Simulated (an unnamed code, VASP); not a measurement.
## Te2Mo: VASP beside the unnamed code

Wanted: the spread between two codes on one cell, functional and k mesh. The cell is taken from a series of runs on this material, whose earlier steps may have relaxed, scaled, displaced or heated it; both programs get it as it stands.

Main program and level: unnamed code; plane waves, with VASP 6.6.1 beside it; PBEsol.

## 1. Set-up

The cell holds 3 atoms: 1 Mo and 2 Te. Its edges and angles: a = 3.361 Å, b = 3.413 Å, c = 30.424 Å, α = 90.0°, β = 90.0°, γ = 119.5°. Vacuum lies along c.

## 2. VASP: zone-centre phonons, PBEsol

Second derivatives magnify differences that forces hide, and they need a tight electronic threshold.

Lines of VASP's logs that name or quote its potential files are left out.

File INCAR:

```
SYSTEM = Te2Mo
PREC = Accurate
ENCUT = 500
EDIFF = 1E-08
NELM = 120
ISMEAR = 1
SIGMA = 0.2
LREAL = .FALSE.
ALGO = Normal
GGA = PS
NBANDS = 19
LASPH = .TRUE.
LORBIT = 11
LWAVE = .FALSE.
LCHARG = .FALSE.
ISIF = 2
IBRION = 8
GGA_COMPAT = .FALSE.
NELMDL = -8
KPAR = 2
```

File POSCAR:

```
Te2Mo
1.0
    3.3610107705      0.0000000000      0.0000000000
   -1.6805053853      2.9701231731      0.0000000000
    0.0000000000      0.0000000000     30.4240000000
Mo Te
1 2
Direct
    0.0000000000      0.0000000000      0.3286878780
    0.3312066693      0.6624133386      0.3904760147
    0.6687933307      0.3375866614      0.2668997413
```

File KPOINTS:

```
Automatic mesh
0
Gamma
15 15 1
0 0 0
```

Potentials, in the order of the species: Mo_sv and Te (PBE family, release 64).

Started as:

```sh
$ mpirun -np 2 vasp_std
```

Numbers of over 12 decimals in the logs are rounded to 6 here.

The log of the run:

```text
[banner, memory and clock lines left out]
running    2 mpi-ranks, on    1 nodes
 distrk:  each k-point on    1 cores,    2 groups
 distr:  one band on    1 cores,    1 groups

 POSCAR found type information on POSCAR MoTe
 POSCAR found :  2 types and       3 ions
|                                                                             |
|               ----> ADVICE to this user running VASP <----                  |
|                                                                             |
|     You enforced a specific xc type in the INCAR file but a different       |
|     [... a line on the potential file left out ...]
|     I HOPE YOU KNOW WHAT YOU ARE DOING!                                     |
|                                                                             |

 LDA part: xc-table for (Slater+PW92), standard interpolation
 POSCAR, INCAR and KPOINTS ok, starting setup
 FFT: planning ... GRIDC
 FFT: planning ... GRID_SOFT
 FFT: planning ... GRID
 WAVECAR not read
 entering main loop
       N       E                     dE             d eps       ncg     rms          rms(c)
DAV:   1     0.129497507489E+03    0.12950E+03   -0.12080E+04  3456   0.972E+02
DAV:   2    -0.965140241444E+01   -0.13915E+03   -0.13695E+03  3440   0.195E+02
DAV:   3    -0.196357278390E+02   -0.99843E+01   -0.98659E+01  3427   0.462E+01
DAV:   4    -0.198391555924E+02   -0.20343E+00   -0.20276E+00  3621   0.668E+00
DAV:   5    -0.198414418850E+02   -0.22863E-02   -0.22839E-02  3372   0.783E-01
DAV:   6    -0.198415001130E+02   -0.58228E-04   -0.58226E-04  3683   0.102E-01
DAV:   7    -0.198415008707E+02   -0.75774E-06   -0.75767E-06  3392   0.117E-02
DAV:   8    -0.198415008934E+02   -0.22707E-07   -0.22241E-07  3707   0.151E-03    0.168E+01
DAV:   9    -0.193438319741E+02    0.49767E+00   -0.35479E+00  2564   0.112E+01    0.622E+00
DAV:  10    -0.193891736874E+02   -0.45342E-01   -0.45636E+00  2619   0.937E+00    0.436E+00
DAV:  11    -0.190984812910E+02    0.29069E+00   -0.16688E+00  2556   0.622E+00    0.154E+00
DAV:  12    -0.191041377690E+02   -0.56565E-02   -0.96583E-02  2948   0.163E+00    0.987E-01
DAV:  13    -0.190958391163E+02    0.82987E-02   -0.55617E-02  2656   0.137E+00    0.201E-01
DAV:  14    -0.190957212218E+02    0.11789E-03   -0.18818E-03  2830   0.270E-01    0.118E-01
[...]
DAV:  25    -0.190964933369E+02   -0.26858E-05   -0.50462E-08  2638   0.594E-04    0.855E-04
DAV:  26    -0.190964948296E+02   -0.14927E-05   -0.19143E-08  2431   0.638E-04    0.488E-04
DAV:  27    -0.190964957781E+02   -0.94852E-06   -0.16785E-08  2528   0.624E-04    0.538E-04
DAV:  28    -0.190964960089E+02   -0.23079E-06    0.84991E-10  2203   0.183E-04    0.214E-04
DAV:  29    -0.190964961093E+02   -0.10042E-06    0.13406E-09  2083   0.156E-04    0.562E-05
DAV:  30    -0.190964961367E+02   -0.27359E-07    0.24459E-09  1913   0.674E-05    0.357E-05
DAV:  31    -0.190964961501E+02   -0.13373E-07    0.25950E-09  1778   0.284E-05    0.176E-05
DAV:  32    -0.190964961533E+02   -0.32437E-08    0.26597E-09  1656   0.184E-05
   1 F= -.19096496E+02 E0= -.19098604E+02  d E =0.632447E-02
 Linear response reoptimize wavefunctions to high precision
DAV:   1    -0.190964961545E+02   -0.11801E-08    0.26692E-09  1920   0.851E-06
DAV:   2    -0.190964961545E+02    0.72760E-11    0.26724E-09  1523   0.287E-06
DAV:   3    -0.190964961545E+02   -0.23647E-10    0.26701E-09  1486   0.151E-06
 Linear response DOF=           6
 Linear response progress:
  Degree of freedom:   1/  6
       N       E                     dE             d eps       ncg     rms          rms(c)
RMM:   1    -0.773707065724E+00   -0.77371E+00    0.42269E+00  2616   0.211E+01
RMM:   2    -0.572912239430E+00    0.20079E+00   -0.30764E-01  3694   0.377E+00    0.116E-01
RMM:   3    -0.573478418246E+00   -0.56618E-03   -0.55183E-03  4793   0.504E-01    0.584E-02
RMM:   4    -0.572827931951E+00    0.65049E-03   -0.46643E-04  5391   0.137E-01    0.242E-02
RMM:   5    -0.572634218263E+00    0.19371E-03   -0.75301E-05  5503   0.451E-02    0.467E-03
RMM:   6    -0.572679563271E+00   -0.45345E-04   -0.13827E-05  5205   0.159E-02    0.237E-03
RMM:   7    -0.572690988822E+00   -0.11426E-04   -0.56191E-06  5315   0.689E-03    0.129E-03
RMM:   8    -0.572707073916E+00   -0.16085E-04   -0.81076E-07  5023   0.367E-03    0.724E-04
RMM:   9    -0.572711900699E+00   -0.48268E-05   -0.83686E-07  5163   0.176E-03    0.784E-05
RMM:  10    -0.572711922044E+00   -0.21345E-07   -0.49922E-07  5798   0.898E-04    0.756E-05
RMM:  11    -0.572712592386E+00   -0.67034E-06    0.10182E-07  5580   0.507E-04    0.319E-05
RMM:  12    -0.572713224355E+00   -0.63197E-06   -0.26025E-07  5437   0.304E-04    0.112E-05
RMM:  13    -0.572713593612E+00   -0.36926E-06   -0.11464E-07  5605   0.177E-04    0.251E-06
RMM:  14    -0.572713709773E+00   -0.11616E-06   -0.74033E-08  5917   0.101E-04    0.191E-06
RMM:  15    -0.572713730687E+00   -0.20914E-07   -0.27908E-08  5869   0.588E-05    0.150E-06
RMM:  16    -0.572713776427E+00   -0.45740E-07   -0.26376E-08  5451   0.376E-05    0.112E-06
RMM:  17    -0.572713830421E+00   -0.53993E-07   -0.20843E-09  5427   0.253E-05    0.428E-07
RMM:  18    -0.572713826598E+00    0.38225E-08   -0.74525E-09  4390   0.146E-05    0.596E-07
 first order change of Fermi-energy   0.54839E-03
[...]
first order change of Fermi-energy   0.21869E-02
 force on displaced ion       1 direction 2 :   0.000  -8.426   0.195
 Linear response progress:
  Degree of freedom:   3/  6
       N       E                     dE             d eps       ncg     rms          rms(c)
RMM:   1    -0.927313725059E+00   -0.92731E+00    0.47462E+00  2497   0.218E+01
RMM:   2    -0.732103060104E+00    0.19521E+00   -0.32246E-01  3730   0.372E+00    0.142E-01
RMM:   3    -0.732223324007E+00   -0.12026E-03   -0.52184E-03  4645   0.507E-01    0.811E-02
RMM:   4    -0.731540418551E+00    0.68291E-03   -0.48258E-04  5341   0.140E-01    0.458E-02
RMM:   5    -0.731219078655E+00    0.32134E-03   -0.74235E-05  4831   0.491E-02    0.171E-02
RMM:   6    -0.731198149645E+00    0.20929E-04   -0.20434E-05  5500   0.189E-02    0.486E-03
RMM:   7    -0.731224430987E+00   -0.26281E-04   -0.50732E-06  4828   0.811E-03    0.383E-03
RMM:   8    -0.731227465872E+00   -0.30349E-05    0.15422E-06  5468   0.296E-03    0.336E-03
RMM:   9    -0.731226538311E+00    0.92756E-06    0.77870E-07  5611   0.121E-03    0.393E-03
RMM:  10    -0.731230257879E+00   -0.37196E-05   -0.56674E-07  4766   0.103E-03    0.129E-03
RMM:  11    -0.731231811670E+00   -0.15538E-05    0.17952E-07  5214   0.573E-04    0.417E-04
RMM:  12    -0.731232676997E+00   -0.86533E-06    0.22792E-07  5516   0.297E-04    0.249E-04
RMM:  13    -0.731233972813E+00   -0.12958E-05    0.34657E-08  5220   0.305E-04    0.328E-05
RMM:  14    -0.731234264672E+00   -0.29186E-06    0.45509E-08  5480   0.184E-04    0.907E-05
RMM:  15    -0.731233866103E+00    0.39857E-06   -0.68562E-09  4681   0.112E-04    0.529E-05
RMM:  16    -0.731233920314E+00   -0.54211E-07   -0.76629E-09  4770   0.872E-05    0.401E-05
RMM:  17    -0.731233754010E+00    0.16630E-06    0.19058E-08  4844   0.513E-05    0.317E-06
RMM:  18    -0.731233781538E+00   -0.27528E-07    0.40760E-08  5230   0.188E-05    0.251E-06
RMM:  19    -0.731233779462E+00    0.20763E-08   -0.88167E-09  4827   0.893E-06    0.299E-06
 first order change of Fermi-energy   0.73083E-03
 force on displaced ion       1 direction 3 :  -0.000   0.195 -16.110
 Linear response progress:
  Degree of freedom:   4/  6
       N       E                     dE             d eps       ncg     rms          rms(c)
RMM:   1    -0.382642685381E-01   -0.38264E-01   -0.16471E-02 10571   0.907E-01
RMM:   2    -0.348737710514E-01    0.33905E-02   -0.38815E-03  7300   0.294E-01    0.676E-02
RMM:   3    -0.349278952992E-01   -0.54124E-04   -0.26421E-04  7329   0.708E-02    0.380E-02
RMM:   4    -0.349321544049E-01   -0.42591E-05   -0.20169E-05  7593   0.221E-02    0.233E-02
RMM:   5    -0.349400081493E-01   -0.78537E-05   -0.58823E-06  7193   0.149E-02    0.252E-03
RMM:   6    -0.349342561106E-01    0.57520E-05   -0.37383E-07  7822   0.378E-03    0.806E-04
RMM:   7    -0.349317166922E-01    0.25394E-05   -0.34104E-08  7720   0.101E-03    0.563E-04
RMM:   8    -0.349313424062E-01    0.37429E-06   -0.95409E-09  7350   0.405E-04    0.428E-04
RMM:   9    -0.349310973460E-01    0.24506E-06    0.21296E-09  7462   0.203E-04    0.638E-05
RMM:  10    -0.349310885015E-01    0.88445E-08    0.12102E-09  8330   0.611E-05    0.304E-05
 first order change of Fermi-energy  -0.22272E-03
 force on displaced ion       2 direction 1 :  -5.199   0.001  -0.002
 Linear response progress:
  Degree of freedom:   5/  6
       N       E                     dE             d eps       ncg     rms          rms(c)
RMM:   1    -0.389723200430E-01   -0.38972E-01   -0.15424E-02  6020   0.915E-01
RMM:   2    -0.355156576052E-01    0.34567E-02   -0.39360E-03  4113   0.294E-01    0.685E-02
RMM:   3    -0.355717933298E-01   -0.56136E-04   -0.27533E-04  4124   0.719E-02    0.388E-02
RMM:   4    -0.355772760135E-01   -0.54827E-05   -0.19280E-05  4290   0.230E-02    0.239E-02
RMM:   5    -0.355876265260E-01   -0.10351E-04   -0.89887E-06  3944   0.171E-02    0.732E-03
RMM:   6    -0.355853398146E-01    0.22867E-05   -0.70526E-07  3932   0.838E-03    0.189E-03
RMM:   7    -0.355800413396E-01    0.52985E-05   -0.11147E-07  4438   0.274E-03    0.594E-04
RMM:   8    -0.355787317847E-01    0.13096E-05   -0.18002E-08  4431   0.563E-04    0.443E-04
RMM:   9    -0.355785495590E-01    0.18223E-06   -0.84027E-09  4306   0.210E-04    0.154E-04
RMM:  10    -0.355784675579E-01    0.82001E-07   -0.45711E-09  4502   0.876E-05    0.341E-05
RMM:  11    -0.355784305714E-01    0.36987E-07   -0.21003E-09  4476   0.242E-05    0.781E-06
RMM:  12    -0.355784311700E-01   -0.59858E-09   -0.40811E-09  4323   0.103E-05    0.277E-06
 first order change of Fermi-energy   0.16355E-01
 force on displaced ion       2 direction 2 :   0.000  -5.058   0.103
 Linear response progress:
  Degree of freedom:   6/  6
       N       E                     dE             d eps       ncg     rms          rms(c)
RMM:   1    -0.951690573472E-01   -0.95169E-01    0.20601E-02  6009   0.114E+00
RMM:   2    -0.902329287316E-01    0.49361E-02   -0.64195E-03  4199   0.369E-01    0.200E-01
RMM:   3    -0.901809129229E-01    0.52016E-04   -0.10002E-03  3815   0.174E-01    0.182E-01
RMM:   4    -0.901242064736E-01    0.56706E-04   -0.22341E-04  3814   0.853E-02    0.111E-01
RMM:   5    -0.901749233796E-01   -0.50717E-04   -0.13155E-04  3820   0.651E-02    0.940E-02
RMM:   6    -0.901514747688E-01    0.23449E-04   -0.90441E-05  3794   0.574E-02    0.864E-03
RMM:   7    -0.901531486381E-01   -0.16739E-05   -0.85580E-06  4371   0.151E-02    0.817E-03
RMM:   8    -0.901512063157E-01    0.19423E-05   -0.66596E-07  4101   0.447E-03    0.298E-03
RMM:   9    -0.901522973020E-01   -0.10910E-05   -0.42432E-08  4250   0.137E-03    0.275E-03
RMM:  10    -0.901548069027E-01   -0.25096E-05   -0.23265E-09  3969   0.900E-04    0.490E-04
RMM:  11    -0.901559228989E-01   -0.11160E-05    0.26428E-08  4384   0.308E-04    0.184E-04
RMM:  12    -0.901579672983E-01   -0.20444E-05   -0.53371E-09  4270   0.448E-04    0.202E-04
RMM:  13    -0.901585494704E-01   -0.58217E-06   -0.40922E-08  4240   0.160E-04    0.440E-04
RMM:  14    -0.901590650796E-01   -0.51561E-06    0.35514E-08  4483   0.245E-04    0.251E-05
RMM:  15    -0.901591651454E-01   -0.10007E-06    0.25280E-08  4402   0.946E-05    0.963E-05
RMM:  16    -0.901591534195E-01    0.11726E-07    0.19631E-08  4523   0.823E-05    0.868E-05
RMM:  17    -0.901591484996E-01    0.49199E-08    0.29780E-09  4509   0.469E-05    0.127E-05
 first order change of Fermi-energy  -0.22378E+00
 force on displaced ion       2 direction 3 :  -0.000   0.101 -10.410
 Linear response finished
```

Parts of OUTCAR (step 2):

```text
ion  position               nearest neighbor table
   1  0.000  0.000  0.329-   3 2.71   2 2.71   3 2.71   2 2.71   3 2.72   2 2.72
   2  0.331  0.662  0.390-   1 2.71   1 2.71   1 2.72
   3  0.669  0.338  0.267-   1 2.71   1 2.71   1 2.72

  LATTYP: Found a base centered orthorhombic cell.
 ALAT       =     3.3610107705
 B/A-ratio  =     1.7673987832
 C/A-ratio  =     9.0520388292

 Subroutine GETGRP returns: Found  4 space group operations
 (whereof  2 operations were pure point group operations)

The static configuration has the point symmetry C_1h.
 The point group associated with its full space group is C_2h.

 Found     64 irreducible k-points:

   k-points           NKPTS =     64   k-points in BZ     NKDIM =     64   number of bands    NBANDS=     19

   dimension x,y,z NGX =    28 NGY =   28 NGZ =  224
   dimension x,y,z NGXF=    56 NGYF=   56 NGZF=  448

   ENCUT  =  500.0 eV  36.75 Ry    6.06 a.u.   6.13  6.22 55.47*2*pi/ulx,y,z

   NELECT =      26.0000    total number of electrons

 k-points in reciprocal lattice and weights: Automatic mesh
   0.00000000  0.00000000  0.00000000       0.004
   0.06666667  0.00000000  0.00000000       0.018
   0.13333333  0.00000000  0.00000000       0.018
   0.20000000 -0.00000000  0.00000000       0.018
   0.26666667  0.00000000  0.00000000       0.018
   0.33333333  0.00000000  0.00000000       0.018
   0.40000000  0.00000000  0.00000000       0.018
   0.46666667  0.00000000  0.00000000       0.018
   0.00000000  0.06666667  0.00000000       0.009
[...]
0.00000000  0.46666667  0.00000000       0.009
   0.06666667  0.46666667  0.00000000       0.009

 average (electrostatic) potential at core
       1 -82.8173       2 -95.6800       3 -95.6800

  Total        1.4454743      0.0321492      0.0968221     -0.0000000      0.0007393     -0.0000000
  in kB        7.6253589      0.1695980      0.5107686     -0.0000000      0.0039003     -0.0000000
  external PRESSURE =       2.7685752 kB  Pullay stress =       0.0000000 kB

  energy-cutoff  :      500.00
  volume of cell :      303.71
      direct lattice vectors                 reciprocal lattice vectors
     3.361010771  0.000000000  0.000000000     0.297529543  0.168343187  0.000000000
    -1.680505385  2.970123173  0.000000000     0.000000000  0.336686374  0.000000000
     0.000000000  0.000000000 30.424000000     0.000000000  0.000000000  0.032868788

 POSITION                                       TOTAL-FORCE (eV/Angst)
 -----------------------------------------------------------------------------------
      0.00000      0.00000     10.00000         0.000000      0.000000      0.000000
     -0.00000      1.96745     11.87984        -0.000000      0.000354      0.028099
      1.68051      1.00267      8.12016         0.000000     -0.000354     -0.028099
 -----------------------------------------------------------------------------------
    total drift:                               -0.000000     -0.000001      0.000044

 Eigenvectors and eigenvalues of the dynamical matrix
 ----------------------------------------------------

   1 f  =    7.515424 THz    47.220803 2PiTHz  250.687569 cm-1    31.081283 meV
             X         Y         Z           dx          dy          dz
      0.000000  0.000000 10.000000    -0.000000    0.021814   -0.852244
     -0.000000  1.967449 11.879842     0.000000   -0.009633    0.369472
      1.680505  1.002674  8.120158     0.000000   -0.009633    0.369472

   2 f  =    5.550157 THz    34.872667 2PiTHz  185.133322 cm-1    22.953596 meV
             X         Y         Z           dx          dy          dz
      0.000000  0.000000 10.000000    -0.852372    0.000000    0.000000
     -0.000000  1.967449 11.879842     0.369772   -0.000000   -0.000000
      1.680505  1.002674  8.120158     0.369772   -0.000000   -0.000000

   3 f  =    5.431822 THz    34.129146 2PiTHz  181.186089 cm-1    22.464202 meV
             X         Y         Z           dx          dy          dz
      0.000000  0.000000 10.000000     0.000000    0.852410    0.021980
     -0.000000  1.967449 11.879842    -0.000000   -0.369281   -0.009441
      1.680505  1.002674  8.120158    -0.000000   -0.369281   -0.009441

   4 f  =    4.945282 THz    31.072122 2PiTHz  164.956843 cm-1    20.452033 meV
             X         Y         Z           dx          dy          dz
      0.000000  0.000000 10.000000     0.000000   -0.000000   -0.000000
     -0.000000  1.967449 11.879842     0.000000   -0.010456    0.707029
      1.680505  1.002674  8.120158    -0.000000    0.010456   -0.707029

   5 f  =    3.389885 THz    21.299274 2PiTHz  113.074381 cm-1    14.019430 meV
             X         Y         Z           dx          dy          dz
      0.000000  0.000000 10.000000    -0.000000   -0.000000    0.000000
     -0.000000  1.967449 11.879842    -0.707107    0.000000    0.000000
      1.680505  1.002674  8.120158     0.707107   -0.000000   -0.000000

   6 f  =    3.363719 THz    21.134867 2PiTHz  112.201573 cm-1    13.911216 meV
             X         Y         Z           dx          dy          dz
      0.000000  0.000000 10.000000    -0.000000    0.000000    0.000000
     -0.000000  1.967449 11.879842    -0.000000   -0.707029   -0.010456
      1.680505  1.002674  8.120158     0.000000    0.707029    0.010456

   7 f/i=    0.000211 THz     0.001324 2PiTHz    0.007028 cm-1     0.000871 meV
             X         Y         Z           dx          dy          dz
      0.000000  0.000000 10.000000     0.000000   -0.119692    0.508843
     -0.000000  1.967449 11.879842     0.000000   -0.138001    0.586798
      1.680505  1.002674  8.120158     0.000000   -0.138001    0.586798

   8 f/i=    0.001482 THz     0.009314 2PiTHz    0.049445 cm-1     0.006130 meV
             X         Y         Z           dx          dy          dz
      0.000000  0.000000 10.000000     0.522936    0.000000   -0.000000
     -0.000000  1.967449 11.879842     0.602718    0.000000   -0.000000
      1.680505  1.002674  8.120158     0.602718    0.000000   -0.000000

   9 f/i=    0.002521 THz     0.015841 2PiTHz    0.084099 cm-1     0.010427 meV
             X         Y         Z           dx          dy          dz
      0.000000  0.000000 10.000000    -0.000000    0.508523    0.119482
     -0.000000  1.967449 11.879842    -0.000000    0.586937    0.138092
      1.680505  1.002674  8.120158    -0.000000    0.586937    0.138092

 ELASTIC MODULI CONTR FROM IONIC RELAXATION (kBar)
 Direction    XX          YY          ZZ          XY          YZ          ZX
 --------------------------------------------------------------------------------
 XX         -97.3631    -53.8597   -187.8248      0.0000     71.7752     -0.0000
 YY         -53.8597    -99.4590   -192.6416      0.0000    -66.2174      0.0000
 ZZ        -187.8248   -192.6416   -475.3743      0.0000      3.5370     -0.0000
 XY           0.0000      0.0000      0.0000    -22.9968      0.0000     64.8621
 YZ          71.7752    -66.2174      3.5370      0.0000   -213.9628      0.0000
 ZX          -0.0000      0.0000     -0.0000     64.8621      0.0000   -182.9425
 --------------------------------------------------------------------------------
```

(Continued in part 2 of 2.)

[Lines on the potential files, build, host, timing and source positions are cut from VASP's logs without a mark.]

[Logs are printed without paths, hosts, clocks, repeated set-up lines and the standing remarks that a program may print on its own settings, such as how far it seeks lower states.]

[Hosts, paths, dates, database ids (printed as entryN), source tags and the programs' standing remarks are cut or masked in the printed files.]

[VASP runs that did not converge can be left out without a line of their own.]
